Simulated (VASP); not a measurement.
# CdP2C: single point with HSE06

Crystal: CdP2C.

```
Cd C P
1.0
     2.87805    0.00000    0.00000
    -1.43903    2.49246    0.00000
     0.00000    0.00000    8.92380
Cd C P
1 1 2
Direct
  0.33333 0.66667 0.08954
  0.66667 0.33333 0.51559
  0.33333 0.66667 0.42128
  0.66667 0.33333 0.72359
```

The cell was built by a generator and needn't be a form met in nature.

```json
{"Program": "VASP 6.6.1", "Task": "single point", "Functional": "HSE06", "Potentials or basis": "VASP PAW PBE potentials, release 64 (Cd, C, P)", "Cutoff": "520 eV", "k mesh": "6 × 6 × 2", "Occupations": "fermi-dirac, width 0.02 eV", "Spin": "no spin polarisation"}
```

```
Pressure               : -0.6 GPa
Largest force          : 0.346 eV/Å
Band gap on the k mesh : none (metal or under the smearing width)
```

Forces on the atoms (eV/Å):
```
Cd   0.000  0.000  0.059
C    0.000  0.000  0.008
P    0.000  0.000  0.280
P    0.000  0.000 -0.346
```

Stress tensor (GPa, compression positive):
```
-0.08  0.00  0.00
 0.00 -0.08  0.00
 0.00  0.00 -1.56
```

Levels at points of the mesh, in eV from the Fermi level:
```
           k point  band 9  band 10  band 11  band 12  band 13  band 14  band 15  band 16  band 17  band 18
(0.00, 0.00, 0.00)   -6.18    -4.47    -3.16    -3.16     2.96     4.80     4.87     4.87     5.24     6.39
(0.50, 0.00, 0.00)   -6.25    -5.69    -5.16    -3.20    -0.35     1.51     2.67     2.79     3.53     5.29
(0.00, 0.00, 0.50)   -7.50    -3.15    -3.15    -2.61     0.74     4.87     4.87     5.15     6.40     6.40
(0.50, 0.00, 0.50)   -6.22    -5.69    -5.11    -3.17    -0.71     1.64     2.18     2.77     4.36     5.95
```

It took 18 min on 1 thread of Intel(R) Xeon(R) 6975P-C (Granite Rapids) (shared host), peak memory 0.32 GiB.

Caveat: the k mesh is coarse (spacing up to 0.42 Å⁻¹), so the values aren't converged, least of all with exact exchange; the PAW data sets were made with another functional, which shifts forces and pressure a little.
